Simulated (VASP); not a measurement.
Computed with AM05 GGA, VASP's PBE PAW potentials (set 64) (plane waves; VASP).

Input for VASP

File POSCAR:
```
ZrS2
1
    1.8201703297    -3.1526275113     0.0000000000
    1.8201703297     3.1526275113    -0.0000000000
   -0.0000000000     0.0000000000     7.2193985860
Zr S
1 2
Direct
  0.0000000000   0.0000000000   0.0000000000
  0.3333330000   0.6666670000   0.1999832652
  0.6666670000   0.3333330000   0.8000167348
```

File KPOINTS:
```
Automatic mesh
0
Gamma
6 6 3
0 0 0
```

### INCAR
```
ALGO = Normal
EDIFF = 1E-6
EDIFFG = -0.02
ENCUT = 520
GGA = AM
IBRION = 2
ISIF = 3
ISMEAR = 0
LASPH = T
LCHARG = F
LMAXMIX = 4
LREAL = F
LWAVE = F
NELM = 100
NSW = 60
PREC = Accurate
SIGMA = 0.05
SYSTEM = ZrS2
```

POTCAR, in this order: Zr_sv S (PBE.64 set). Program: vasp_std.

What VASP printed:

**OSZICAR**
```
       N       E                     dE             d eps       ncg     rms          rms(c)
DAV:   1     0.184937102152E+03    0.18494E+03   -0.11855E+04   544   0.135E+03
DAV:   2    -0.121275014437E+02   -0.19706E+03   -0.19499E+03   728   0.307E+02
DAV:   3    -0.235267724113E+02   -0.11399E+02   -0.11382E+02  1016   0.726E+01
DAV:   4    -0.237996301136E+02   -0.27286E+00   -0.27280E+00   760   0.954E+00
DAV:   5    -0.238096571977E+02   -0.10027E-01   -0.10027E-01   920   0.141E+00    0.176E+01
DAV:   6    -0.219133442836E+02    0.18963E+01   -0.75675E+00   640   0.158E+01    0.846E+00
DAV:   7    -0.218300823115E+02    0.83262E-01   -0.66299E-01   840   0.489E+00    0.332E+00
DAV:   8    -0.218303055689E+02   -0.22326E-03   -0.78835E-02   728   0.191E+00    0.688E-01
DAV:   9    -0.218308508345E+02   -0.54527E-03   -0.80707E-03   776   0.685E-01    0.402E-01
DAV:  10    -0.218313289808E+02   -0.47815E-03   -0.23994E-03   728   0.358E-01    0.162E-01
DAV:  11    -0.218313989795E+02   -0.69999E-04   -0.20371E-04   792   0.106E-01    0.524E-02
DAV:  12    -0.218315632392E+02   -0.16426E-03   -0.29323E-04   600   0.104E-01    0.391E-02
DAV:  13    -0.218315618196E+02    0.14195E-05   -0.41411E-06   776   0.131E-02    0.265E-02
DAV:  14    -0.218315680651E+02   -0.62455E-05   -0.12153E-05   744   0.192E-02    0.784E-03
DAV:  15    -0.218315682375E+02   -0.17236E-06   -0.36717E-06   600   0.110E-02
   1 F= -.21831568E+02 E0= -.21831568E+02  d E =-.218316E+02
```

**OUTCAR**
```
------------------------ aborting loop because EDIFF is reached ----------------------------------------
  FORCE on cell =-STRESS in cart. coord.  units (eV):
  Direction    XX          YY          ZZ          XY          YZ          ZX
  --------------------------------------------------------------------------------------
  Total        0.0530755      0.0530755      0.0384130      0.0000000     -0.0000000      0.0000000
  in kB        1.0263354      1.0263354      0.7428022      0.0000000     -0.0000000      0.0000000
  external PRESSURE =       0.9318243 kB  Pullay stress =       0.0000000 kB
  volume of cell :       82.85
      direct lattice vectors                 reciprocal lattice vectors
     1.820170330 -3.152627511  0.000000000     0.274699566 -0.158597867  0.000000000
     1.820170330  3.152627511  0.000000000     0.274699566  0.158597867  0.000000000
     0.000000000  0.000000000  7.219398586     0.000000000  0.000000000  0.138515693
 POSITION                                       TOTAL-FORCE (eV/Angst)
 -----------------------------------------------------------------------------------
      0.00000      0.00000      0.00000         0.000000     -0.000000      0.000000
      1.82017      1.05088      1.44376        -0.000000      0.000000     -0.002680
      1.82017     -1.05088      5.77564         0.000000     -0.000000      0.002680
 -----------------------------------------------------------------------------------
    total drift:                               -0.000000      0.000000      0.000000
  FREE ENERGIE OF THE ION-ELECTRON SYSTEM (eV)
  ---------------------------------------------------
  free  energy   TOTEN  =       -21.8315682375 eV

  energy  without entropy=      -21.8315682375  energy(sigma->0) =      -21.83156824

 reached required accuracy - stopping structural energy minimisation
```
(Selected blocks of OUTCAR.)

Without a dispersion term in the relaxation, distances and binding between the weakly bound layers, chains or molecules are unreliable, and so is what depends on them.

The compound is ZrS2 in the 1T layered structure. It was relaxed first, which changed the volume by +23 %. The start is the result of an earlier pass.
